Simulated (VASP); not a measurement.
Te (space group P3_221): the measured cell of entry 9008580 of the Crystallography Open Database is

Te has the trigonal space group P3₂21 (No. 154), Pearson symbol hP3. Conventional cell: a = b = 4.4469 Å, c = 5.9149 Å, α = β = 90.00°, γ = 120.00°. Te on 3b is surrounded by 2 Te at 2.860 Å and 4 Te at 3.464 Å (octahedral). (Neighbours: up to the widest gap in distance over summed covalent radii, below 1.35, at either atom.)

Computed with PBEsol GGA, VASP's PBE PAW potentials (set 64) (plane waves; VASP 6.6.1). Settings: 400 eV cut-off, 7×7×4 Γ-centred mesh, tetrahedra with Blöchl corrections, potentials Te.

The calculation is for a static lattice at zero pressure; the measurement, whose temperature isn't given here, holds thermal and zero-point expansion. The entry's conditions were not checked, so it may have been measured under pressure.

Task: How far does the relaxed conventional cell lie from the measured one?

Result: 
```json
[
 {"": "a (Å)", "measured": "4.447", "computed": "4.329", "difference": "-2.7 %"},
 {"": "c (Å)", "measured": "5.915", "computed": "5.967", "difference": "+0.9 %"},
 {"": "V (Å³/atom)", "measured": "33.77", "computed": "32.27", "difference": "-4.4 %"}
]
```

The structure comes from a measured Te entry (P3_221) of the Crystallography Open Database, whose conditions weren't checked. It was relaxed first. Symmetry was kept, so distortions that lower it aren't found.
